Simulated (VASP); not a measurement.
Computed with HSE06 screened hybrid, VASP's PBE PAW potentials (set 64) (plane waves; VASP 6.6.1).

Input for VASP

### POSCAR
```
Sn
1
    0.0000000000     3.2932782929     3.2932782929
    3.2932782929     0.0000000000     3.2932782929
    3.2932782929     3.2932782929     0.0000000000
Sn
2
Direct
  0.0000000000   0.0000000000   0.0000000000
  0.2500000000   0.2500000000   0.2500000000
```

### INCAR
```
AEXX = 0.25
ALGO = Normal
EDIFF = 1E-6
ENCUT = 520
GGA = PE
HFSCREEN = 0.2
ISIF = 2
ISMEAR = 0
ISYM = 3
LASPH = .True.
LCHARG = .False.
LHFCALC = .True.
LMAXMIX = 4
LREAL = .False.
LWAVE = .False.
NELM = 60
PREC = Accurate
PRECFOCK = Fast
SIGMA = 0.05
SYSTEM = Sn
```

### KPOINTS
```
Automatic
0
Gamma
6 6 6
0 0 0
```

POTCAR, in this order: Sn_d (PBE.64 set). Program: vasp_std. Read from the step before: WAVECAR.

The run wrote:

**OSZICAR**
```
       N       E                     dE             d eps       ncg     rms          rms(c)
DAV:   1    -0.904469922109E+01   -0.90447E+01   -0.56697E-01   666   0.797E+00    0.967E-01
DAV:   2    -0.905375764515E+01   -0.90584E-02   -0.26218E-02   680   0.121E+00    0.725E-01
DAV:   3    -0.905408014108E+01   -0.32250E-03   -0.13680E-03   796   0.385E-01    0.469E-01
DAV:   4    -0.905418494607E+01   -0.10480E-03   -0.13145E-04   720   0.133E-01    0.291E-01
DAV:   5    -0.905423083907E+01   -0.45893E-04   -0.21506E-05   750   0.461E-02    0.178E-01
DAV:   6    -0.905425053564E+01   -0.19697E-04   -0.63077E-06   494   0.203E-02    0.109E-01
DAV:   7    -0.905425835835E+01   -0.78227E-05   -0.24511E-06   470   0.151E-02    0.667E-02
DAV:   8    -0.905426138497E+01   -0.30266E-05   -0.11912E-06   424   0.124E-02    0.407E-02
DAV:   9    -0.905426352928E+01   -0.21443E-05   -0.49102E-07   304   0.864E-03    0.248E-02
DAV:  10    -0.905426477267E+01   -0.12434E-05   -0.35760E-07   304   0.715E-03    0.153E-02
DAV:  11    -0.905426533029E+01   -0.55762E-06   -0.14162E-07   288   0.463E-03
   1 F= -.90542653E+01 E0= -.90540868E+01  d E =-.357089E-03
```

OUTCAR:
```
------------------------ aborting loop because EDIFF is reached ----------------------------------------
  FORCE on cell =-STRESS in cart. coord.  units (eV):
  Direction    XX          YY          ZZ          XY          YZ          ZX
  --------------------------------------------------------------------------------------
  Total       -0.2668074     -0.2668074     -0.2668074      0.0000000      0.0000000     -0.0000000
  in kB       -5.9840222     -5.9840222     -5.9840222      0.0000000      0.0000000     -0.0000000
  external PRESSURE =      -5.9840222 kB  Pullay stress =       0.0000000 kB
  volume of cell :       71.44
      direct lattice vectors                 reciprocal lattice vectors
     0.000000000  3.293278293  3.293278293    -0.151824400  0.151824400  0.151824400
     3.293278293  0.000000000  3.293278293     0.151824400 -0.151824400  0.151824400
     3.293278293  3.293278293  0.000000000     0.151824400  0.151824400 -0.151824400
 POSITION                                       TOTAL-FORCE (eV/Angst)
 -----------------------------------------------------------------------------------
      0.00000      0.00000      0.00000        -0.000000     -0.000000     -0.000000
      1.64664      1.64664      1.64664         0.000000      0.000000      0.000000
 -----------------------------------------------------------------------------------
    total drift:                               -0.000000      0.000000      0.000000
  FREE ENERGIE OF THE ION-ELECTRON SYSTEM (eV)
  ---------------------------------------------------
  free  energy   TOTEN  =        -9.0542653303 eV

  energy  without entropy=       -9.0539082416  energy(sigma->0) =       -9.05408679

  exchange ACFDT corr.  =         0.00000000  see jH, gK, PRB 81, 115126
```
(Selected blocks of OUTCAR.)

**OUTCAR**
```
 val. band max:        5.0023541218   @ k =   0.0000   0.0000   0.0000

 cond. band min:       5.2872443452   @ k =   0.5000   0.0000   0.0000


 Fermi energy:         5.0175816469

 k-point     1 :       0.0000    0.0000    0.0000
  band No.  band energies     occupation
      1     -18.8193      2.00000
      2     -18.8193      2.00000
      3     -18.8193      2.00000
      4     -18.7652      2.00000
      5     -18.7652      2.00000
      6     -18.4813      2.00000
      7     -18.4813      2.00000
      8     -18.4813      2.00000
      9     -18.4711      2.00000
     10     -18.4711      2.00000
     11      -6.4878      2.00000
     12       4.5291      2.00000
     13       5.0024      1.33336
     14       5.0024      1.33333
     15       5.0024      1.33331
     16       7.6033      0.00000
     17       7.6033      0.00000
     18       7.6033      0.00000

 k-point     2 :       0.1667    0.0000    0.0000
  band No.  band energies     occupation
      1     -18.8346      2.00000
      2     -18.8346      2.00000
      3     -18.8135      2.00000
      4     -18.7431      2.00000
      5     -18.7431      2.00000
      6     -18.5080      2.00000
      7     -18.5080      2.00000
      8     -18.4883      2.00000
      9     -18.4486      2.00000
     10     -18.4486      2.00000
     11      -6.2026      2.00000
     12       2.0038      2.00000
     13       4.5639      2.00000
     14       4.5639      2.00000
     15       5.8374      0.00000
     16       8.1732      0.00000
     17       8.1732      0.00000
     18       8.7506      0.00000

 k-point     3 :       0.3333    0.0000    0.0000
  band No.  band energies     occupation
      1     -18.8494      2.00000
      2     -18.8494      2.00000
      3     -18.8015      2.00000
      4     -18.7172      2.00000
      5     -18.7172      2.00000
      6     -18.5289      2.00000
      7     -18.5289      2.00000
      8     -18.5026      2.00000
      9     -18.4336      2.00000
...
```

Unless said otherwise, spin-orbit coupling is left out, though it shifts the bands of the heavy elements here.

The compound is Sn in the diamond structure, grey tin, stable below 13 °C. This cell is one point of a volume scan, at 0.97 of the reference volume. The cell's shape comes from a PBE relaxation. The gap is zero: the threefold level at Γ (bands 13 to 15) is only partly filled, so the valence band maximum and conduction band minimum that VASP prints don't bound a real gap.
